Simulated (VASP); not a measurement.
# Si (a cell with a defect) in VASP: a series of runs

Runs on Si (a cell with a defect). Level: LDA. Tasks: single point.

All numbers are computed with VASP 6.6.1; they aren't measurements. Logs are shortened: lines on timing, memory, paths and dates and some standing lists are left out, and cuts for length are marked.

### 1 The cell of the first run

The cell holds a defect, 63 atoms: a = 10.860 Å, b = 10.860 Å, c = 10.860 Å, α = 90.00°, β = 90.00°, γ = 90.00°.

### 2 Single point, LDA

Input file INCAR:

```
SYSTEM = Si
PREC     = Accurate       ! precision mode
ENCUT    = 520            ! plane-wave cutoff, eV
EDIFF    = 1E-6           ! SCF threshold, eV
ISMEAR   = 0              ! smearing method
SIGMA    = 0.05           ! smearing width, eV
LREAL    = Auto         
LASPH    = .True.         ! aspherical terms in the spheres
NELM     = 100            ! most SCF steps
ALGO     = Normal         ! electronic algorithm
ISIF     = 2              ! what is computed and relaxed
LWAVE    = .False.        ! write WAVECAR
LCHARG   = .True.         ! write CHGCAR
GGA      = CA             ! functional
LELF     = .True.         ! ELF
LVHAR    = .True.       
NELECT   = 250.0        
NBANDS   = 163            ! bands
```

Input file KPOINTS:

```
Automatic mesh
0
Gamma
  1 1 1
  0 0 0
```

Input file POSCAR:

```
Si
1.0
   10.8600000000      0.0000000000      0.0000000000
    0.0000000000     10.8600000000      0.0000000000
    0.0000000000      0.0000000000     10.8600000000
Si
63
Direct
    0.5009940147      0.0001210866     -0.0001337017
    0.6251716390      0.1260011971      0.1248845304
    0.7506132597      0.2494976980     -0.0005558011
    0.8740974217      0.3749535912      0.1248982505
    0.7501414365      0.0001043278      0.2491211786
    0.8757704420      0.1243521179      0.3729520258
    0.0010422652     -0.0009225599     -0.0014402394
    0.1233133517      0.1246282689      0.1243537753
    0.2508760589      0.2507544199      0.0007796501
    0.3754891344      0.3780512891      0.1280342541
    0.4998912523      0.5002194291      0.0012462247
    0.6220520258      0.6246306630      0.1280306630
    0.7493349908      0.7492246777      0.0007781768
    0.8754968692      0.8767855433      0.1243467772
    0.2525973297     -0.0006645488      0.2491887661
    0.3756762431      0.1252000921      0.3743720074
    0.4999210866      0.2512161142      0.2501293738
    0.6220401473      0.3780597606      0.3745320442
    0.7488718232      0.5001970534      0.2501365562
    0.8748983425      0.6244375691      0.3743729282
    0.5008611418     -0.0005935543      0.4975232965
    0.6257790976      0.1246660221      0.6267681400
    0.7493184162      0.2507696133      0.4992013812
    0.8754445672      0.3742924494      0.6267667587
    0.7515869245     -0.0009178637      0.7489923573
    0.8757360958      0.1243604052      0.8743535912
   -0.0000116022      0.4991039595     -0.0001223757
    0.1254673112      0.6244670350      0.1236249540
    0.2507982505      0.7493162983     -0.0006052486
    0.3756341621      0.8746624309      0.1236305709
    0.0000133517      0.2500011971      0.2491309392
    0.1254989871      0.3737812155      0.3745015654
    0.2479919890      0.5049418969      0.2548444751
    0.3654273481      0.6347590239      0.3844523020
    0.4952119705      0.7521483425      0.2548169429
    0.6263549724      0.8746422652      0.3744895948
    0.0026298343     -0.0025175875      0.5004961326
    0.1264560773      0.1242674954      0.6235661142
    0.2508014733      0.2494440147      0.4992480663
    0.3755904236      0.3737646409      0.6245102210
    0.4951162063      0.5050105893      0.5019873849
    0.6263778085      0.6244986188      0.6245225599
    0.7506665746      0.7493148250      0.4992499079
    0.8758223757      0.8736755985      0.6235700737
    0.2494918048     -0.0023788214      0.7475709945
    0.3771228361      0.1244160221      0.8743282689
    0.5009584715      0.2500296501      0.7500530387
    0.6251209024      0.3749896869      0.8760020258
    0.7501015654      0.4991289134      0.7500620626
    0.8756749540      0.6229824125      0.8743598527
    0.0007827808      0.7474823204      0.2491812155
    0.1240972376      0.8760001842      0.3698438306
    0.0006818600      0.4992399632      0.4975180479
    0.1235224678      0.6195825967      0.6265769797
    0.3804300184      0.8763956722      0.6263977901
    0.0010351750      0.2484865562      0.7489951197
    0.1233193370      0.3742713628      0.8745732965
    0.2526163904      0.4992100368      0.7493560773
    0.3756758748      0.6244373849      0.8751813996
    0.5008991713      0.7474689687      0.7493264273
    0.6258077348      0.8767815838      0.8745587477
    0.0024263352      0.7506495396      0.7476349908
    0.1264394107      0.8736875691      0.8742954880
```

Potentials or basis: VASP PAW LDA potentials, release 64 (Si).

Run with:

```
cat potpaw_LDA.64/Si/POTCAR > POTCAR
mpirun -np 1 vasp_gam > vasp.out
```

OUTCAR:

```text
SYSTEM = Si
   PREC = Accurate
   ENCUT = 520
   EDIFF = 1E-6
   ISMEAR = 0
   LREAL = Auto
   LASPH = .True.
   NELM = 100
   ISIF = 2
   GGA = CA
   NELECT = 250.0

 ion  position               nearest neighbor table
   1  0.501  0.000  1.000-  61 2.34  46 2.34  30 2.35   2 2.35
   2  0.625  0.126  0.125-   3 2.35   1 2.35   5 2.35  17 2.36
   3  0.751  0.249  0.999-   2 2.35   4 2.35  48 2.35  26 2.35
   4  0.874  0.375  0.125-   3 2.35  27 2.35  31 2.35  19 2.36
   5  0.750  0.000  0.249-  14 2.34   6 2.34  36 2.35   2 2.35
   6  0.876  0.124  0.373-   5 2.34  31 2.34  23 2.38  37 2.39
[... 43 lines left out ...]
  50  0.876  0.623  0.874-  27 2.34  49 2.34  13 2.38  62 2.39
  51  0.001  0.747  0.249-  52 2.34  28 2.34  20 2.35  14 2.38
  52  0.124  0.876  0.370-  15 2.34  51 2.34  37 2.34
  53  0.001  0.499  0.498-  54 2.33  32 2.34  20 2.35  24 2.38
  54  0.124  0.620  0.627-  53 2.33  58 2.34  62 2.34
  55  0.380  0.876  0.626-  21 2.34  60 2.34  45 2.34
  56  0.001  0.248  0.749-  24 2.34  57 2.34  26 2.35  38 2.35
  57  0.123  0.374  0.875-  27 2.34  56 2.34   9 2.37  58 2.38
  58  0.253  0.499  0.749-  54 2.34  40 2.34  59 2.35  57 2.38
  59  0.376  0.624  0.875-  29 2.34  60 2.35  58 2.35  11 2.35
  60  0.501  0.747  0.749-  55 2.34  42 2.34  59 2.35  61 2.38
  61  0.626  0.877  0.875-   1 2.34  25 2.34  13 2.37  60 2.38
  62  0.002  0.751  0.748-  54 2.34  44 2.34  63 2.34  50 2.39
  63  0.126  0.874  0.874-  62 2.34  45 2.34  29 2.34   7 2.35

  LATTYP: Found a simple cubic cell.
 ALAT       =    10.8600000000

  Lattice vectors:

 A1 = (  10.8600000000,   0.0000000000,   0.0000000000)
 A2 = (   0.0000000000,  10.8600000000,   0.0000000000)
 A3 = (   0.0000000000,   0.0000000000,  10.8600000000)

Analysis of symmetry for initial positions (statically):
=====================================================================
 Subroutine PRICEL returns:
 Original cell was already a primitive cell.

 Routine SETGRP: Setting up the symmetry group for a
 simple cubic supercell.

 Subroutine GETGRP returns: Found  1 space group operations
 (whereof  1 operations were pure point group operations)
 out of a pool of 48 trial point group operations.

The static configuration has the point symmetry C_1 .

Analysis of symmetry for dynamics (positions and initial velocities):
=====================================================================
 Subroutine PRICEL returns:
 Original cell was already a primitive cell.

 Routine SETGRP: Setting up the symmetry group for a
 simple cubic supercell.

 Subroutine GETGRP returns: Found  1 space group operations
 (whereof  1 operations were pure point group operations)
[... 209 lines left out ...]
   TEBEG  =    0.0;   TEEND  =   0.0 temperature during run
   PSTRESS=    0.0 pullay stress
   NELECT =     250.0000    total number of electrons
   NUPDOWN=      -1.0000    fix difference up-down
   EMIN   =  10.00;   EMAX   =-10.00  energy-range for DOS
   EFERMI =   0.00;   METHOD = LEGACY
   ISMEAR =     0;   SIGMA  =   0.05  broadening in eV -4-tet -1-fermi 0-gaus
   EFERMI_NEDOS =   21; number of points for ismear=-14 and -15
   IALGO  =     38    algorithm
   IMIX   =      4    mixing-type and parameters
     AMIX     =   0.40;   BMIX     =  1.00
     AMIX_MAG =   1.60;   BMIX_MAG =  1.00
  volume/ion in A,a.u.               =      20.33       137.20
  Fermi-wavevector in a.u.,A,eV,Ry     =   0.949639  1.794557 12.269916  0.901813
  Thomas-Fermi vector in A             =   2.077940
   LORBIT       =      0    0 simple, 1 ext, 2 COOP (PROOUT), +10 PAW based schemes
   GGA     = CA    functional components
   LHFCALC =     F    Hartree Fock is set to
   AEXX    =    0.0000 exact exchange contribution
   IVDW    =     0    specifies the selected vdW correction
   LEPSILON=     F    determine dielectric tensor
   LRPA    =     F    only Hartree local field effects (RPA)
 non-spin polarized calculation
 Gauss-broadening in eV      SIGMA  =   0.05
  energy-cutoff  :      520.00
  volume of cell :     1280.82
 maximum number of plane-waves:     17229
 NGX is ok and might be reduce to    84
   NGX = 41   NGY = 41   NGZ = 41

 number of electron     249.9999984 magnetization

 Free energy of the ion-electron system (eV)
  ---------------------------------------------------
  ext. energy  EPLUGINS =         0.00000000
  ---------------------------------------------------
  free energy    TOTEN  =      -377.60919801 eV

  energy without entropy =     -377.60919801  energy(sigma->0) =     -377.60919801

 E-fermi :   5.6219     XC(G=0):  -9.5087

 val. band max:        5.3421808691   @ k =   0.0000   0.0000   0.0000
 cond. band min:       6.1853696520   @ k =   0.0000   0.0000   0.0000
 fundamental gap:      0.8431887829
 Fermi energy:         5.6218594765

 k-point     1 :       0.0000    0.0000    0.0000
  band No.  band energies     occupation
      1      -6.2605      2.00000
      2      -5.2236      2.00000
      3      -5.2228      2.00000
      4      -5.2029      2.00000
      5      -5.1992      2.00000
      6      -5.1989      2.00000
[... 129 lines left out ...]
    136       6.7328      0.00000
    137       6.7624      0.00000
 [bands above 137 left out]

------------------------ aborting loop because EDIFF is reached ----------------------------------------

  FORCE on cell =-STRESS in cart. coord.  units (eV):
  Direction    XX          YY          ZZ          XY          YZ          ZX
  --------------------------------------------------------------------------------------
  -------------------------------------------------------------------------------------
  Total      -29.1960664    -29.2083592    -29.1865974      0.8907641     -0.8374344      0.8109907
  in kB      -36.5212345    -36.5366115    -36.5093898      1.1142530     -1.0475431      1.0144648
  external PRESSURE =     -36.5224119 kB  Pullay stress =       0.0000000 kB

 VOLUME and BASIS-vectors are now :
 -----------------------------------------------------------------------------
  energy-cutoff  :      520.00
  volume of cell :     1280.82
      direct lattice vectors                 reciprocal lattice vectors
    10.860000000  0.000000000  0.000000000     0.092081031  0.000000000  0.000000000
     0.000000000 10.860000000  0.000000000     0.000000000  0.092081031  0.000000000
     0.000000000  0.000000000 10.860000000     0.000000000  0.000000000  0.092081031

 POSITION                                       TOTAL-FORCE (eV/Angst)
 -----------------------------------------------------------------------------------
      5.44079      0.00132     10.85855        -0.006261      0.002179      0.002375
      6.78936      1.36837      1.35625         0.000440     -0.003284      0.000649
      8.15166      2.70955     10.85396        -0.001452      0.002699      0.001078
      9.49270      4.07200      1.35640         0.003579     -0.000961      0.000796
      8.14654      0.00113      2.70546        -0.002561      0.003079      0.005635
      9.51087      1.35046      4.05026        -0.005215      0.004535      0.003108
[... 55 lines left out ...]
      0.02635      8.15205      8.11932        -0.023935      0.018830      0.024887
      1.37313      9.48825      9.49485        -0.007003      0.007088      0.014842
 -----------------------------------------------------------------------------------
    total drift:                                0.027772     -0.024600     -0.019732

  FREE ENERGIE OF THE ION-ELECTRON SYSTEM (eV)
  ---------------------------------------------------
  free  energy   TOTEN  =      -377.6091980111 eV

  energy  without entropy=     -377.6091980111  energy(sigma->0) =     -377.60919801
```

Run time: 2.9 min. Hardware: 1 thread of Intel Xeon 6975P-C (Granite Rapids), shared host; peak memory 0.68 GiB.

Results:

| Item | Value |
| --- | --- |
| Free energy | -377.6092 eV |
| Largest force | 0.251 eV/Å |

Forces in eV/Å, atoms in the order of the input:
```
Si  -0.006  0.002  0.002
Si   0.000 -0.003  0.001
Si  -0.001  0.003  0.001
Si   0.004 -0.001  0.001
Si  -0.003  0.003  0.006
Si  -0.005  0.005  0.003
Si  -0.008  0.008  0.013
Si   0.001  0.001  0.006
Si  -0.005 -0.003 -0.005
Si   0.008 -0.023 -0.022
Si   0.001 -0.001 -0.010
Si   0.023 -0.010 -0.022
Si   0.003  0.008 -0.004
Si  -0.002 -0.001  0.006
Si   0.000  0.000  0.006
Si  -0.002  0.006  0.002
Si   0.001 -0.008 -0.001
Si   0.021 -0.021 -0.005
Si   0.008  0.000  0.000
Si  -0.005  0.004  0.003
Si  -0.003  0.002  0.000
Si  -0.007  0.001  0.000
Si   0.005 -0.004  0.002
Si  -0.001  0.007  0.000
Si  -0.013  0.006  0.008
Si   0.000  0.000 -0.001
Si  -0.001  0.006  0.002
Si   0.000  0.004 -0.002
Si  -0.002  0.003  0.003
Si  -0.004  0.000 -0.002
Si  -0.002  0.003  0.006
Si  -0.002 -0.003  0.002
Si  -0.006 -0.043 -0.042
Si   0.146 -0.147 -0.142
Si   0.042  0.006 -0.041
Si   0.003  0.001  0.002
Si  -0.021  0.021  0.014
Si  -0.006  0.015  0.007
Si  -0.003  0.002  0.003
Si  -0.001 -0.002  0.001
Si   0.045 -0.045  0.003
Si   0.002  0.002  0.002
Si  -0.002  0.004  0.002
Si  -0.015  0.007  0.007
Si  -0.018  0.023  0.025
Si  -0.001  0.005  0.005
Si  -0.007  0.002  0.000
Si   0.001 -0.001 -0.003
Si  -0.002  0.006  0.000
Si  -0.006 -0.001  0.005
Si   0.000  0.000  0.006
Si  -0.053  0.053 -0.005
Si  -0.004  0.002 -0.001
Si  -0.046 -0.002  0.045
Si   0.003  0.049  0.047
Si  -0.006  0.013  0.008
Si   0.000  0.007  0.002
Si  -0.001  0.002  0.003
Si  -0.003  0.003  0.005
Si  -0.004  0.001  0.003
Si  -0.006 -0.001  0.001
Si  -0.024  0.019  0.025
Si  -0.007  0.007  0.015
```

Caveat: the k points lie up to 0.58 Å⁻¹ apart; the cell carries a net charge on a neutralising background, which shifts energy and pressure; the cell is charged against a uniform background, so pressure and absolute levels hang on convention.

(Part 1 of 3 ends here.)
